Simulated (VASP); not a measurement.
# AgF (wurtzite), PBE single-point calculation: VASP's output and the unnamed code's

POSCAR

```
Ag F
 1.0000000000000000
     3.0859289461056489    0.0000000000275980    0.0000000000000000
    -1.5429644730767249    2.6724928615874330   -0.0000000000000000
     0.0000000000000000   -0.0000000000000000    7.4438725553237042
 Ag  F
   2   2
Cartesian
 -0.0000000000159336  1.7816619077341547  0.3217313084551954
  1.5429644730448577  0.8908309538808763  4.0436675861170475
 -0.0000000000159336  1.7816619077341547  2.4697208997911932
  1.5429644730448577  0.8908309538808763  6.1916571774530462
```

VASP ran with the recommended PBE PAW datasets (36 valence electrons in the cell).

From OUTCAR

```
k-points           NKPTS =     57   k-points in BZ     NKDIM =     57   number of bands    NBANDS=     26

   NELECT =      36.0000    total number of electrons

   dimension x,y,z NGX =    24 NGY =   24 NGZ =   56
   dimension x,y,z NGXF=    48 NGYF=   48 NGZF=  112

  energy-cutoff  :      520.00
  volume of cell :       61.39
      direct lattice vectors                 reciprocal lattice vectors
     3.085928946  0.000000000  0.000000000     0.324051531  0.187091239  0.000000000
    -1.542964473  2.672492862  0.000000000    -0.000000000  0.374182477  0.000000000
     0.000000000  0.000000000  7.443872555     0.000000000  0.000000000  0.134338678

 k-points in reciprocal lattice and weights: KPOINTS created by Atomic Simulation Env
   0.00000000  0.00000000  0.00000000       0.002
   0.08333333  0.00000000  0.00000000       0.010
   0.16666667  0.00000000  0.00000000       0.010
   0.25000000  0.00000000  0.00000000       0.010
   0.33333333  0.00000000  0.00000000       0.010
   0.41666667  0.00000000  0.00000000       0.010
   0.50000000  0.00000000  0.00000000       0.005
   0.08333333  0.08333333  0.00000000       0.010
   ...

 E-fermi :   2.8743

 k-point     1 :       0.0000    0.0000    0.0000
  band No.  band energies     occupation
      1     -19.1798      2.00000
      2     -19.0928      2.00000
      3      -2.7118      2.00000
      4      -2.3112      2.00000
      5      -0.6241      2.00000
      6      -0.6241      2.00000
      7      -0.2775      2.00000
      8      -0.2775      2.00000
      9      -0.2487      2.00000
     10       0.6658      2.00000
     11       0.6658      2.00000
     12       0.7433      2.00000
     13       1.0952      2.00000
     14       1.0952      2.00000
     15       1.3246      2.00000
     16       1.3246      2.00000
     17       2.2508      2.00000
     18       2.2508      2.00000
     19       3.0240      0.00113
     20       6.2543      0.00000
     21       8.6183      0.00000
     22      13.9650      0.00000
     23      16.3014      0.00000
     24      21.1358      0.00000
     25      21.4978      0.00000
     26      21.8634      0.00000

 k-point     2 :       0.0833    0.0000    0.0000
  band No.  band energies     occupation
      1     -19.1647      2.00000
      2     -19.0804      2.00000
      3      -2.6467      2.00000
      4      -2.2809      2.00000
      5      -0.7720      2.00000
      6      -0.6325      2.00000
      7      -0.3754      2.00000
      8      -0.2539      2.00000
      9      -0.1842      2.00000
     10       0.6040      2.00000
     11       0.6984      2.00000
     12       0.8919      2.00000
     13       1.0498      2.00000
     14       1.0977      2.00000
     15       1.2634      2.00000
     16       1.3390      2.00000
     17       2.1368      2.00000
     18       2.2724      2.00000
     19       3.2393      0.00000
     20       6.3097      0.00000
     21       8.9131      0.00000
     22      14.1199      0.00000
     23      16.3808      0.00000
     24      19.7856      0.00000
     25      20.9880      0.00000
     26      21.1530      0.00000

 k-point     3 :       0.1667    0.0000    0.0000
  band No.  band energies     occupation
      1     -19.1229      2.00000
      2     -19.0470      2.00000
      3      -2.4885      2.00000
      4      -2.2232      2.00000
      5      -1.0621      2.00000
      6      -0.6717      2.00000
      7      -0.6175      2.00000
      8      -0.2016      2.00000
      9      -0.0407      2.00000
     10       0.4900      2.00000
     11       0.8204      2.00000
     12       0.9147      2.00000
     13       1.0206      2.00000
     14       1.1114      2.00000
     15       1.2486      2.00000
     16       1.3861      2.00000
     17       2.0898      2.00000
     18       2.3231      2.00000
     19       3.6966      0.00000
     20       6.4726      0.00000
     21       9.7081      0.00000
     22      14.5269      0.00000
     23      16.6124      0.00000
     24      17.5251      0.00000
     25      18.8309      0.00000
     26      19.9056      0.00000

 ...

  Total        1.1825508      1.1825508      1.8009000      0.0000000      0.0000000      0.0000000
  in kB       30.8623504     30.8623504     47.0000985      0.0000000      0.0000000      0.0000000
  external PRESSURE =      36.2415998 kB  Pullay stress =       0.0000000 kB

 POSITION                                       TOTAL-FORCE (eV/Angst)
 -----------------------------------------------------------------------------------
     -0.00000      1.78166      0.32173        -0.000000     -0.000000      0.082833
      1.54296      0.89083      4.04367         0.000000      0.000000      0.082833
     -0.00000      1.78166      2.46972         0.000000     -0.000000     -0.082833
      1.54296      0.89083      6.19166        -0.000000      0.000000     -0.082833
 -----------------------------------------------------------------------------------
    total drift:                                0.000000      0.000000      0.001683

  FREE ENERGIE OF THE ION-ELECTRON SYSTEM (eV)
  ---------------------------------------------------
  free  energy   TOTEN  =       -12.6699046251 eV

  energy  without entropy=      -12.6699038033  energy(sigma->0) =      -12.66990421
```

Each program uses its own PAW datasets. VASP's cell holds 36 valence electrons and the unnamed code's 52. The unnamed code's stress includes a Pulay correction; VASP's doesn't. The unnamed code solved a whole band path, VASP its corner points and band edges.

Task: What does the unnamed code give for the same cell and level of theory?

Result: gap between bands v and c 0.37 eV; least direct gap 0.78 eV; pressure 3.9 GPa; largest force 0.09 eV/Å.

The unnamed code printed

```
SCF 1 converged in 7 iterations: F = -16795.830680 eV  dr2 = 8.31e-8
  greatest PAW one-centre occupation: 1.000 electrons in one spin orbital (limit 2), on the Ag atom at site 1 (counted from 0), in its partial waves of l = 0
NSCF: frozen V_eff on 93 k-points
SCF converged after 7 iterations
Free energy (F): -16795.830680 eV
Harris-Foulkes:  -16795.830680 eV  (|F-HF|=4.36e-8)
Internal energy: -16795.830679 eV  (E = F + TS)
E sigma→0 (E₀):  -16795.830679 eV
Entropy (-TS):   -0.000001 eV (-0.000 meV/atom)
Fermi energy:    8.672997 eV
--- Per-component energies (eV) ---
  E_band       = -715.942304
  E_kinetic    = 1466.701062
  E_local      = -6516.279198  (includes V_loc(G=0)·N_el)
  E_nonlocal   = 314.399662
  E_hartree    = 2825.053284
  E_xc         = -525.192159
  E_vxc        = -668.630532  (∫ρ·V_xc dr)
  E_paw        = -8209.840951  (= ΣΔE_a)
  E_vpaw       = -962.226773  (= ΣTr[D̂ρ^β])
  E_aug_tail   = 0.004658  (compensation charges beyond the density's cutoff)
  E_ewald      = -6150.677037
  E_smearing   = -0.000001  (= −TS)
  E_closure    = 0.000000  (closes the sum)
  Σ components = -16795.830680   (vs F -16795.830680, Δ=0.00e0)
--- Forces (eV/Å), atoms counted from 1 ---
  atom   1  Ag    -0.00000000    -0.00000000     0.09410533
  atom   2  Ag    -0.00000000     0.00000000     0.09410533
  atom   3  F     -0.00000000    -0.00000000    -0.09429615
  atom   4  F     -0.00000000    -0.00000000    -0.09429615
  max |Σ_I F_I| component: 3.82e-4 eV/Å
--- Stress (GPa, compression-positive) ---
        3.366095      -0.000000       0.000000
       -0.000000       3.366095      -0.000000
        0.000000       0.000000       5.006200
  P = ⅓ Tr σ = 3.9128 GPa (39.128 kbar)
--- Band table (eV; the first three rows and the last of 57) ---
  k-point 0: bands = ["-80.9699", "-80.9699", "-44.4837", "-44.4837", "-44.4835", "-44.4835", "-44.4626", "-44.4599", "-13.3933", "-13.2999", "3.0791", "3.4806", "5.1671", "5.1671", "5.5163", "5.5163", "5.5503", "6.4710", "6.4710", "6.5404", "6.8939", "6.8939", "7.1247", "7.1247", "8.0465", "8.0465", "8.8230", "12.0491", "14.4172", "19.7586", "22.0910"]
  k-point 1: bands = ["-80.9699", "-80.9699", "-44.4837", "-44.4837", "-44.4836", "-44.4836", "-44.4622", "-44.4603", "-13.3797", "-13.3137", "3.1305", "3.4132", "5.2127", "5.2127", "5.4590", "5.4590", "5.6682", "6.3478", "6.4964", "6.4964", "6.7284", "6.7284", "7.3689", "7.3689", "7.9530", "7.9530", "9.2081", "11.2969", "15.3071", "18.6041", "23.4530"]
  k-point 2: bands = ["-80.9699", "-80.9699", "-44.4836", "-44.4836", "-44.4836", "-44.4836", "-44.4612", "-44.4612", "-13.3469", "-13.3469", "3.2638", "3.2638", "5.3298", "5.3298", "5.3298", "5.3298", "5.9769", "5.9769", "6.5773", "6.5773", "6.5773", "6.5773", "7.7013", "7.7013", "7.7013", "7.7013", "10.1374", "10.1374", "16.8979", "16.8979", "25.6358"]
  k-point 56: bands = ["-80.9651", "-80.9651", "-44.5246", "-44.5246", "-44.5241", "-44.5241", "-44.4537", "-44.4537", "-13.1129", "-13.1129", "3.6849", "3.6849", "4.2738", "4.2738", "4.6535", "4.6535", "6.4089", "6.4089", "6.5610", "6.5610", "7.3173", "7.3173", "7.5295", "7.5295", "8.2758", "8.2758", "15.9914", "15.9914", "16.2995", "16.2995", "17.0582"]
```

Cost: the PBE single point behind this (4 atoms in its input) took 80 s of wall time on one MPI rank of Intel Xeon Platinum 8488C. Command: `mpirun -np 1 vasp_std`. The host was shared with other jobs.
